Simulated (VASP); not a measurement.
Here is the system:

```xyz
2
Lattice="0.0000 2.2770 2.2770 2.2770 0.0000 2.2770 2.2770 2.2770 0.0000" Properties=species:S:1:pos:R:3 pbc="T T T"
Ta     0.0000     0.0000     0.0000
C      2.2770     2.2770     2.2770
```

The numbers are results of optB86b-vdW, VASP's PBE PAW potentials (set 64) (plane waves; VASP), not measurements. Numerical set-up: 520 eV cut-off, 14×14×14 Γ-centred mesh, first-order Methfessel-Paxton smearing of 0.10 eV, potentials Ta_pv C.

Q: Give the stress tensor in GPa (positive for a compressed cell).

A: 
```
-17.09    0.00    0.00
  0.00  -17.09    0.00
  0.00    0.00  -17.09
```
The pressure is its mean diagonal, -17.09 GPa.

The compound is TaC in the rock salt structure. This cell is one point of a volume scan, at 1.06 of the reference volume. The electron count is odd and the run is not spin-polarised, which forces a metal.
